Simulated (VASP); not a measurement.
Data:

```
CdS
1.0
    0.00000     2.91323     2.91323
    2.91323     0.00000     2.91323
    2.91323     2.91323     0.00000
Cd S
1 1
Cartesian
  0.00000   0.00000   0.00000
  1.45662   1.45662   1.45662
```

Calculation: PBEsol GGA, VASP's PBE PAW potentials (set 64) (plane waves; VASP 6.6.1). Numerical set-up: 480 eV cut-off, 8×8×8 Γ-centred mesh, Gaussian smearing of 0.050 eV, potentials Cd S.

Each row applies one change to this cell, which was relaxed at other settings and keeps the small stress of the first row; at a fixed cut-off the stress holds a Pulay part, so it need not integrate to ΔE exactly. Stress is in GPa, positive when the cell is compressed; gaps are those on the k-mesh, and 0.00 means metallic.

```json
[
 {"change": "none", "ΔE (meV/atom)": "0.0", "σxx": "0.30", "σyy": "0.30", "σzz": "0.30", "largest shear component, with its sign (GPa)": "0.00", "gap (eV)": "1.02"},
 {"change": "biaxial strain of +3.0 % in the xy plane", "ΔE (meV/atom)": "(withheld)", "σxx": "(withheld)", "σyy": "(withheld)", "σzz": "(withheld)", "largest shear component, with its sign (GPa)": "(withheld)", "gap (eV)": "(withheld)"},
 {"change": "biaxial strain of -1.5 % in the xz plane", "ΔE (meV/atom)": "(withheld)", "σxx": "(withheld)", "σyy": "(withheld)", "σzz": "(withheld)", "largest shear component, with its sign (GPa)": "(withheld)", "gap (eV)": "(withheld)"},
 {"change": "shear strain γ_xy = -2.0 % with the ions relaxed", "ΔE (meV/atom)": "0.8", "σxx": "0.29", "σyy": "0.29", "σzz": "0.29", "largest shear component, with its sign (GPa)": "0.52", "gap (eV)": "0.97"}
]
```

Q: What belongs in the gaps?

A: 
- biaxial strain of +3.0 % in the xy plane, ΔE (meV/atom): 13.8
- biaxial strain of +3.0 % in the xy plane, σxx: -3.17
- biaxial strain of +3.0 % in the xy plane, σyy: -3.17
- biaxial strain of +3.0 % in the xy plane, σzz: -2.54
- biaxial strain of +3.0 % in the xy plane, largest shear component, with its sign (GPa): 0.00
- biaxial strain of +3.0 % in the xy plane, gap (eV): 0.84
- biaxial strain of -1.5 % in the xz plane, ΔE (meV/atom): 6.4
- biaxial strain of -1.5 % in the xz plane, σxx: 2.42
- biaxial strain of -1.5 % in the xz plane, σyy: 2.16
- biaxial strain of -1.5 % in the xz plane, σzz: 2.42
- biaxial strain of -1.5 % in the xz plane, largest shear component, with its sign (GPa): 0.00
- biaxial strain of -1.5 % in the xz plane, gap (eV): 1.06

Failed runs are left out, and for metals the shear rows, which the mesh's noise covers.

The compound is CdS in the zinc blende structure, a metastable form; wurtzite is the usual one.
